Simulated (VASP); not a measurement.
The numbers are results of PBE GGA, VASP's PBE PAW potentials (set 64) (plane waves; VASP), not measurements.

VASP ran on this input.

File POSCAR:
```
Ir16HO
1
    5.4755939291     0.0000000000     0.0000000000
    0.0000000000     5.4755939291     0.0000000000
    0.0000000000     0.0000000000    19.9237900997
Ir O H
16 1 1
Direct
  0.2500000000   0.2482285973   0.3580675340
  0.7500000000   0.2506791241   0.3581527650
  0.2500000000   0.7517714027   0.3580675340
  0.7500000000   0.7493208759   0.3581527650
  0.9994986433   1.0000000000   0.4503336463
  0.5005013567   1.0000000000   0.4503336463
  0.0006508420   0.5000000000   0.4499463064
  0.4993491580   0.5000000000   0.4499463064
  0.2500000000   0.2497125698   0.5496164027
  0.7500000000   0.2461113816   0.5497901672
  0.2500000000   0.7502874302   0.5496164027
  0.7500000000   0.7538886184   0.5497901672
  0.9861933737   1.0000000000   0.6470301322
  0.5138066263   1.0000000000   0.6470301322
  0.9989491942   0.5000000000   0.6402929107
  0.5010508058   0.5000000000   0.6402929107
  0.2500000000   1.0000000000   0.7216179572
  0.2500000000   1.0000000000   0.7701513139
```

INCAR:
```
# general
SYSTEM   =  Ir16HO
PREC     =  Normal
ENCUT    =  400
LREAL    =  .False.
LASPH    =  .True.

# electronic loop
EDIFF    =  1E-6
NELM     =  100
NELMIN   =  4
ALGO     =  Normal
LMAXMIX  =  6

# smearing
ISMEAR   =  1
SIGMA    =  0.1

# functional
GGA      =  PE

# output
LWAVE    =  .False.
LCHARG   =  .False.
LORBIT   =  11
LVHAR    =  .True.

# other
LDIPOL   =  .True.
IDIPOL   =  3
DIPOL    =  0.5 0.5 0.5
```

KPOINTS:
```
Automatic
0
Gamma
 5 5 1
0 0 0
```

POTCAR, in this order: Ir O H (PBE.64 set). Program: vasp_std. Read from the step before: WAVECAR.

Output of the run:

**OSZICAR**
```
       N       E                     dE             d eps       ncg     rms          rms(c)
DAV:   1    -0.141348290365E+03   -0.14135E+03   -0.32541E-02  3200   0.109E+00    0.106E+00
DAV:   2    -0.143201788341E+03   -0.18535E+01   -0.39973E+00  3224   0.132E+01    0.130E+01
DAV:   3    -0.141322522496E+03    0.18793E+01   -0.34829E+00  3224   0.116E+01    0.558E-01
DAV:   4    -0.141333245313E+03   -0.10723E-01   -0.13086E-01  2524   0.120E+00    0.315E-01
DAV:   5    -0.141333015455E+03    0.22986E-03   -0.82040E-03  2448   0.553E-01    0.137E-01
DAV:   6    -0.141332955804E+03    0.59651E-04   -0.13010E-03  2582   0.258E-01    0.950E-02
DAV:   7    -0.141332882343E+03    0.73461E-04   -0.17887E-04  2584   0.953E-02    0.339E-02
DAV:   8    -0.141332884665E+03   -0.23212E-05   -0.44646E-05  2528   0.406E-02    0.314E-02
DAV:   9    -0.141332886477E+03   -0.18126E-05   -0.21471E-05  2544   0.328E-02    0.222E-02
DAV:  10    -0.141332889737E+03   -0.32600E-05   -0.14259E-05  2448   0.246E-02    0.141E-02
DAV:  11    -0.141332887418E+03    0.23190E-05   -0.92583E-06  2126   0.217E-02    0.651E-03
DAV:  12    -0.141332887191E+03    0.22696E-06   -0.18669E-06  1024   0.924E-03
   1 F= -.14133289E+03 E0= -.14133122E+03  d E =-.499730E-02
```

**OUTCAR**
```
------------------------ aborting loop because EDIFF is reached ----------------------------------------
  FORCE on cell =-STRESS in cart. coord.  units (eV):
  Direction    XX          YY          ZZ          XY          YZ          ZX
  --------------------------------------------------------------------------------------
  Total      -12.2589764    -12.2804849     -2.1156873      0.0000000      0.0000000      0.0000000
  in kB      -32.8798909    -32.9375788     -5.6745006      0.0000000      0.0000000      0.0000000
  external PRESSURE =     -23.8306568 kB  Pullay stress =       0.0000000 kB
  volume of cell :      597.36
      direct lattice vectors                 reciprocal lattice vectors
     5.475593929  0.000000000  0.000000000     0.182628590  0.000000000  0.000000000
     0.000000000  5.475593929  0.000000000     0.000000000  0.182628590  0.000000000
     0.000000000  0.000000000 19.923790100     0.000000000  0.000000000  0.050191254
 POSITION                                       TOTAL-FORCE (eV/Angst)
 -----------------------------------------------------------------------------------
      1.36890      1.35920      7.13406        -0.000000      0.036450      0.026207
      4.10670      1.37262      7.13576        -0.000000      0.016817      0.024825
      1.36890      4.11639      7.13406        -0.000000     -0.036450      0.026207
      4.10670      4.10298      7.13576        -0.000000     -0.016817      0.024825
      5.47285      0.00000      8.97235         0.034279      0.000000     -0.010383
      2.74054      0.00000      8.97235        -0.034279      0.000000     -0.010383
      0.00356      2.73780      8.96464         0.052202      0.000000      0.047686
      2.73423      2.73780      8.96464        -0.052202      0.000000      0.047686
      1.36890      1.36732     10.95044        -0.000000     -0.000526      0.035323
      4.10670      1.34761     10.95390        -0.000000      0.025306      0.029673
      1.36890      4.10827     10.95044        -0.000000      0.000526      0.035323
      4.10670      4.12799     10.95390        -0.000000     -0.025306      0.029673
      5.39999      0.00000     12.89129        -0.096082      0.000000     -0.065948
      2.81340      0.00000     12.89129         0.096082      0.000000     -0.065948
      5.46984      2.73780     12.75706        -0.051446      0.000000      0.054259
      2.74355      2.73780     12.75706         0.051446      0.000000      0.054259
      1.36890      0.00000     14.37736        -0.000000      0.000000     -0.378347
      1.36890      0.00000     15.34433        -0.000000      0.000000      0.095065
 -----------------------------------------------------------------------------------
    total drift:                                0.000000      0.000000     -0.001834
  FREE ENERGIE OF THE ION-ELECTRON SYSTEM (eV)
  ---------------------------------------------------
  free  energy   TOTEN  =      -141.3328871911 eV

  energy  without entropy=     -141.3278898893  energy(sigma->0) =     -141.33122142

 total charge

# of ion       s       p       d       tot
------------------------------------------
    1        0.652   0.517   6.932   8.101
    2        0.652   0.514   6.941   8.107
    3        0.652   0.517   6.932   8.101
    4        0.652   0.514   6.941   8.107
    5        0.667   0.719   6.944   8.330
    6        0.667   0.719   6.944   8.330
    7        0.663   0.714   6.937   8.314
    8        0.663   0.714   6.937   8.314
    9        0.656   0.693   6.934   8.283
   10        0.667   0.722   6.938   8.327
   11        0.656   0.693   6.934   8.283
   12        0.667   0.722   6.938   8.327
   13        0.638   0.580   6.903   8.121
   14        0.638   0.580   6.903   8.121
   15        0.661   0.520   6.964   8.145
   16        0.661   0.520   6.964   8.145
   17        1.561   3.562   0.000   5.124
   18        0.611   0.120   0.000   0.731
--------------------------------------------------
tot         12.688  13.640 110.989 137.316
```
(Selected blocks of OUTCAR.)

This is a single-point run at fixed positions: the electrons converged, but the geometry is not relaxed, with a force of 0.38 eV/Å left on O.  At this cut-off the stress carries a Pulay error, which pulls relaxed volumes low.

The cell is a thin slab with vacuum, built from Ir (fcc): (100) face, OH adsorbed upright on a bridge site. The mirror planes leave no sideways force on O or H, so the forces can't show whether OH would rather tilt.
